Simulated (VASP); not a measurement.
# AlVN (an interface model) in VASP: relaxation of the atoms with PBE

Aim: the relaxation of the atoms of AlVN (an interface model) with PBE.

Program: VASP 6.6.1. These are calculated values, not measurements. Logs are shortened: lines on timing, memory, paths and dates and some standing lists are left out, and cuts for length are marked.

### Step 1. Starting point

The cell holds a interface, 9 atoms: a = 2.912 Å, b = 2.912 Å, c = 21.989 Å, α = 90.00°, β = 90.00°, γ = 90.00°.

The cell was built by a generator and needn't be a form met in nature.

### Step 2. Relaxation of the atoms, PBE

INCAR reads:

```
SYSTEM = AlVN
PREC = Accurate
ENCUT = 520
EDIFF = 1E-6
ISMEAR = 1
SIGMA = 0.1
LREAL = .FALSE.
LASPH = .TRUE.
NELM = 120
ALGO = Fast
ISIF = 2
LWAVE = .FALSE.
LCHARG = .FALSE.
LDIPOL = .TRUE.
IDIPOL = 3
DIPOL = 0.5 0.5 0.457
GGA = PE
IBRION = 2
NSW = 90
EDIFFG = -0.02
KPAR = 2
```

KPOINTS reads:

```
Automatic mesh
0
G
  11 11 1
  0 0 0
```

POSCAR reads:

```
AlVN
1.0
    2.9124880100      0.0000000000      0.0000000000
    0.0000000000      2.9124880100      0.0000000000
    0.0000000000      0.0000000000     21.9889459200
V N Al
3 3 3
Selective dynamics
Direct
    0.0000000000      0.0000000000      0.2728643800  F F F
    0.5000000000      0.5000000000      0.3665223400  T T T
    0.0000000000      0.0000000000      0.4601803100  T T T
    0.5000000000      0.5000000000      0.2728643800  F F F
    0.0000000000      0.0000000000      0.3665223400  T T T
    0.5000000000      0.5000000000      0.4601803100  T T T
    0.5000000000      0.5000000000      0.5465873600  T T T
    0.0000000000      0.0000000000      0.6368614900  T T T
    0.5000000000      0.5000000000      0.7271356200  T T T
```

Potentials or basis: VASP PAW PBE potentials, release 64 (V_sv, N, Al).

The run is started by

```console
cat potpaw_PBE.64/V_sv/POTCAR potpaw_PBE.64/N/POTCAR potpaw_PBE.64/Al/POTCAR > POTCAR
mpirun -np 2 vasp_std > vasp.out
```

OUTCAR:

```text
SYSTEM = AlVN
   PREC = Accurate
   ENCUT = 520
   EDIFF = 1E-6
   ISMEAR = 1
   LREAL = .FALSE.
   LASPH = .TRUE.
   NELM = 120
   ISIF = 2
   GGA = PE
   IBRION = 2
   NSW = 90
   EDIFFG = -0.02

 ion  position               nearest neighbor table
   1  0.000  0.000  0.273-   5 2.06   4 2.06   4 2.06   4 2.06   4 2.06   2 2.91   2 2.91   2 2.91
                             2 2.91
   2  0.500  0.500  0.367-   4 2.06   5 2.06   5 2.06   5 2.06   5 2.06   6 2.06   1 2.91   1 2.91
                             1 2.91   1 2.91   3 2.91   3 2.91   3 2.91   3 2.91
   3  0.000  0.000  0.460-   6 2.06   6 2.06   6 2.06   6 2.06   5 2.06   7 2.80   7 2.80   7 2.80
                             7 2.80   2 2.91   2 2.91   2 2.91   2 2.91
   4  0.500  0.500  0.273-   2 2.06   1 2.06   1 2.06   1 2.06   1 2.06
   5  0.000  0.000  0.367-   1 2.06   2 2.06   2 2.06   2 2.06   2 2.06   3 2.06
   6  0.500  0.500  0.460-   7 1.90   3 2.06   3 2.06   3 2.06   3 2.06   2 2.06
   7  0.500  0.500  0.547-   6 1.90   3 2.80   3 2.80   3 2.80   3 2.80   8 2.86   8 2.86   8 2.86
                             8 2.86
   8  0.000  0.000  0.637-   9 2.86   9 2.86   9 2.86   9 2.86   7 2.86   7 2.86   7 2.86   7 2.86

   9  0.500  0.500  0.727-   8 2.86   8 2.86   8 2.86   8 2.86

  LATTYP: Found a simple tetragonal cell.
 ALAT       =     2.9124880100
 C/A-ratio  =     7.5498837573

  Lattice vectors:

 A1 = (   2.9124880100,   0.0000000000,   0.0000000000)
 A2 = (   0.0000000000,   2.9124880100,   0.0000000000)
 A3 = (   0.0000000000,   0.0000000000,  21.9889459200)

Analysis of symmetry for initial positions (statically):
=====================================================================
 Subroutine PRICEL returns:
 Original cell was already a primitive cell.

 Routine SETGRP: Setting up the symmetry group for a
 simple tetragonal supercell.

 Subroutine GETGRP returns: Found  8 space group operations
 (whereof  8 operations were pure point group operations)
 out of a pool of 16 trial point group operations.

The static configuration has the point symmetry C_4v.

Analysis of symmetry for dynamics (positions and initial velocities):
=====================================================================
 Subroutine PRICEL returns:
 Original cell was already a primitive cell.

 Routine SETGRP: Setting up the symmetry group for a
 simple tetragonal supercell.

 Subroutine GETGRP returns: Found  8 space group operations
 (whereof  8 operations were pure point group operations)
 out of a pool of 16 trial point group operations.

The dynamic configuration has the point symmetry C_4v.

Analysis of constrained symmetry for selective dynamics:
=====================================================================
 Subroutine PRICEL returns:
 Original cell was already a primitive cell.

 Routine SETGRP: Setting up the symmetry group for a
 simple tetragonal supercell.

 Subroutine GETGRP returns: Found  8 space group operations
 (whereof  8 operations were pure point group operations)
 out of a pool of 16 trial point group operations.

The constrained configuration has the point symmetry C_4v.

 Subroutine INISYM returns: Found  8 space group operations
 (whereof  8 operations are pure point group operations),
 and found     1 'primitive' translations

----------------------------------------------------------------------------------------

                                     Primitive cell

  volume of cell :     186.5231

  direct lattice vectors                    reciprocal lattice vectors
     2.912488010  0.000000000  0.000000000     0.343349053  0.000000000  0.000000000
     0.000000000  2.912488010  0.000000000     0.000000000  0.343349053  0.000000000
     0.000000000  0.000000000 21.988945920     0.000000000  0.000000000  0.045477396

  length of vectors
     2.912488010  2.912488010 21.988945920     0.343349053  0.343349053  0.045477396

[... 76 lines left out ...]
   dimension x,y,z NGXF=    48 NGYF=   48 NGZF=  336
   ions per type =               3   3   3
   NGX,Y,Z   is equivalent  to a cutoff of  13.70, 13.70, 12.70 a.u.
   NGXF,Y,Z  is equivalent  to a cutoff of  27.40, 27.40, 25.40 a.u.
 SYSTEM =  AlVN
   PREC   = accura    normal or accurate (medium, high low for compatibility)
   ISTART =      0    job   : 0-new  1-cont  2-samecut
   ICHARG =      2    charge: 1-file 2-atom 10-const
   ISPIN  =      1    spin polarized calculation?
   LNONCOLLINEAR =      F non collinear calculations
   LSORBIT =      F    spin-orbit coupling
   LASPH  =      T    aspherical Exc in radial PAW
   ENCUT  =  520.0 eV  38.22 Ry    6.18 a.u.   5.42  5.42 40.88*2*pi/ulx,y,z
   NELM   =    120;   NELMIN=  2; NELMDL= -5     # of ELM steps
   EDIFF  = 0.1E-05   stopping-criterion for ELM
   LREAL  =      F    real-space projection
   EDIFFG = -.2E-01   stopping-criterion for IOM
   NSW    =     90    number of steps for IOM
   IBRION =      2    ionic relax: 0-MD 1-quasi-New 2-CG
   NFREE  =      1    steps in history (QN), initial steepest desc. (CG)
   ISIF   =      2    stress and relaxation
   ISYM   =      2    0-nonsym 1-usesym 2-fastsym
   POTIM  = 0.5000    time-step for ionic-motion
   TEBEG  =    0.0;   TEEND  =   0.0 temperature during run
   PSTRESS=    0.0 pullay stress
   NELECT =      63.0000    total number of electrons
   NUPDOWN=      -1.0000    fix difference up-down
   EMIN   =  10.00;   EMAX   =-10.00  energy-range for DOS
   EFERMI =   0.00;   METHOD = LEGACY
   ISMEAR =     1;   SIGMA  =   0.10  broadening in eV -4-tet -1-fermi 0-gaus
   EFERMI_NEDOS =   21; number of points for ismear=-14 and -15
   IALGO  =     68    algorithm
   IMIX   =      4    mixing-type and parameters
     AMIX     =   0.40;   BMIX     =  1.00
     AMIX_MAG =   1.60;   BMIX_MAG =  1.00
  volume/ion in A,a.u.               =      20.72       139.86
  Fermi-wavevector in a.u.,A,eV,Ry     =   1.140103  2.154482 17.685329  1.299835
  Thomas-Fermi vector in A             =   2.276806
   LORBIT       =      0    0 simple, 1 ext, 2 COOP (PROOUT), +10 PAW based schemes
   GGA     = PE    functional components
   LHFCALC =     F    Hartree Fock is set to
   AEXX    =    0.0000 exact exchange contribution
   IVDW    =     0    specifies the selected vdW correction
   LEPSILON=     F    determine dielectric tensor
   LRPA    =     F    only Hartree local field effects (RPA)
 conjugate gradient relaxation of ions
 non-spin polarized calculation
 RMM-DIIS sequential band-by-band and
 Methfessel and Paxton  Order N= 1 SIGMA  =   0.10
  energy-cutoff  :      520.00
  volume of cell :      186.52
 maximum number of plane-waves:      5081
 NGX is ok and might be reduce to    24
   NGX = 11   NGY = 11   NGZ = 81

--------------------------------------- Ionic step        1  -------------------------------------------

 number of electron      63.0000006 magnetization

 Free energy of the ion-electron system (eV)
  ---------------------------------------------------
  ext. energy  EPLUGINS =         0.00000000
  ---------------------------------------------------
  free energy    TOTEN  =       -67.46682837 eV

  energy without entropy =      -67.46573886  energy(sigma->0) =      -67.46646520

------------------------ aborting loop because EDIFF is reached ----------------------------------------

  FORCE on cell =-STRESS in cart. coord.  units (eV):
  Direction    XX          YY          ZZ          XY          YZ          ZX
  --------------------------------------------------------------------------------------
  -------------------------------------------------------------------------------------
  Total       -4.7283830     -4.7283830      1.4361938      0.0000000     -0.0000000      0.0000000
  in kB      -40.6153803    -40.6153803     12.3364707      0.0000000     -0.0000000      0.0000000
  external PRESSURE =     -22.9647633 kB  Pullay stress =       0.0000000 kB
[... 24 lines left out ...]
  FREE ENERGIE OF THE ION-ELECTRON SYSTEM (eV)
  ---------------------------------------------------
  free  energy   TOTEN  =       -67.4668283689 eV

  energy  without entropy=      -67.4657388554  energy(sigma->0) =      -67.46646520

 dipolmoment           0.000000      0.000000     -0.015047 electrons x Angstroem

--------------------------------------- Ionic step        2  -------------------------------------------

 number of electron      63.0000015 magnetization

------------------------ aborting loop because EDIFF is reached ----------------------------------------
[... 75 lines left out ...]
  FREE ENERGIE OF THE ION-ELECTRON SYSTEM (eV)
  ---------------------------------------------------
  free  energy   TOTEN  =       -67.5659192785 eV

  energy  without entropy=      -67.5687265583  energy(sigma->0) =      -67.56685504

[... ionic steps 4 to 20 ...]

--------------------------------------- Ionic step       21  -------------------------------------------

 number of electron      63.0000017 magnetization

------------------------ aborting loop because EDIFF is reached ----------------------------------------
[... 81 lines left out ...]
--------------------------------------- Ionic step       23  -------------------------------------------

 number of electron      63.0000018 magnetization

 dipolmoment           0.000000      0.000000      0.037058 electrons x Angstroem

 Free energy of the ion-electron system (eV)
  ---------------------------------------------------
  ext. energy  EPLUGINS =         0.00000000
  ---------------------------------------------------
  free energy    TOTEN  =       -67.67608549 eV

  energy without entropy =      -67.67749601  energy(sigma->0) =      -67.67655567

 E-fermi :   3.8381     XC(G=0):  -7.4637

 val. band max:        3.8303705536   @ k =   0.4545   0.0000   0.0000
 cond. band min:       3.8439790714   @ k =   0.4545   0.3636   0.0000
 fundamental gap:      0.0136085178
 Fermi energy:         3.8381030428

 k-point     1 :       0.0000    0.0000    0.0000
  band No.  band energies     occupation
      1     -61.4577      2.00000
      2     -61.3354      2.00000
      3     -61.2556      2.00000
      4     -35.3784      2.00000
      5     -35.2306      2.00000
      6     -35.2306      2.00000
[... 829 lines left out ...]
     36       5.1383     -0.00000
     37       5.1496     -0.00000

------------------------ aborting loop because EDIFF is reached ----------------------------------------

 vacuum level on the upper side and lower side of the slab       (xc-potential included)        -0.252        -0.813

  FORCE on cell =-STRESS in cart. coord.  units (eV):
  Direction    XX          YY          ZZ          XY          YZ          ZX
  --------------------------------------------------------------------------------------
  -------------------------------------------------------------------------------------
  Total       -5.2186877     -5.2186877     -0.1595941      0.0000000      0.0000000      0.0000000
  in kB      -44.8269493    -44.8269493     -1.3708654      0.0000000      0.0000000      0.0000000
  external PRESSURE =     -30.3415880 kB  Pullay stress =       0.0000000 kB
[... 24 lines left out ...]
  FREE ENERGIE OF THE ION-ELECTRON SYSTEM (eV)
  ---------------------------------------------------
  free  energy   TOTEN  =       -67.6760854945 eV

  energy  without entropy=      -67.6774960072  energy(sigma->0) =      -67.67655567

 reached required accuracy - stopping structural energy minimisation

 vacuum level on the upper side and lower side of the slab         7.410         6.831
```

Wall time 30 min (2 MPI ranks of Intel Xeon Platinum 8259CL at 2.50GHz (Skylake/Cascade Lake), shared host); peak memory 0.38 GiB.

What came out:

| Quantity | Value |
| --- | --- |
| Free energy | -67.6761 eV |
| Energy gained by relaxing | 23.3 meV/atom |
| Ionic steps | 23 |
| Band gap on the k mesh | none (metal or under the smearing width) |

Step by step:
```tsv
step	energy change (eV)	largest force (eV/Å)	pressure (GPa)
1	0.0000	2.1527	-2.30
2	-0.0859	1.9451	-2.52
3	-0.0991	1.7960	-2.55
4	-0.1436	1.6487	-2.50
5	-0.1702	1.7363	-2.24
6	-0.1724	1.7124	-2.33
7	-0.2002	1.5967	-2.13
8	-0.2005	1.5851	-2.09
9	-0.2017	1.5669	-2.17
10	-0.2019	1.5548	-2.22
11	-0.2028	1.5361	-2.28
12	-0.2041	1.4939	-2.44
13	-0.2035	1.4162	-2.73
14	-0.2044	1.4659	-2.53
15	-0.2054	1.4309	-2.62
16	-0.2061	1.4266	-2.72
17	-0.2071	1.4154	-2.78
18	-0.2078	1.3894	-2.99
19	-0.2080	1.3958	-2.94
20	-0.2088	1.4212	-3.01
21	-0.2090	1.4450	-3.04
22	-0.2090	1.4427	-3.01
23	-0.2093	1.4344	-3.03
```

Final structure:
```yaml
crystal:
  lattice:
    - [2.91249, 0.00000, 0.00000]
    - [0.00000, 2.91249, 0.00000]
    - [0.00000, 0.00000, 21.98895]
  atoms:
    - { symbol: V, position: [0.00000, 0.00000, 0.27286] }
    - { symbol: V, position: [0.50000, 0.50000, 0.36643] }
    - { symbol: V, position: [0.00000, 0.00000, 0.45235] }
    - { symbol: N, position: [0.50000, 0.50000, 0.27286] }
    - { symbol: N, position: [0.00000, 0.00000, 0.36197] }
    - { symbol: N, position: [0.50000, 0.50000, 0.46543] }
    - { symbol: Al, position: [0.50000, 0.50000, 0.55519] }
    - { symbol: Al, position: [0.00000, 0.00000, 0.64325] }
    - { symbol: Al, position: [0.50000, 0.50000, 0.73402] }
```

Caveat: the run has no spin polarisation. With open d or f shells a metallic result of PBE can be an artefact of self-interaction; +U or a hybrid may open a gap.
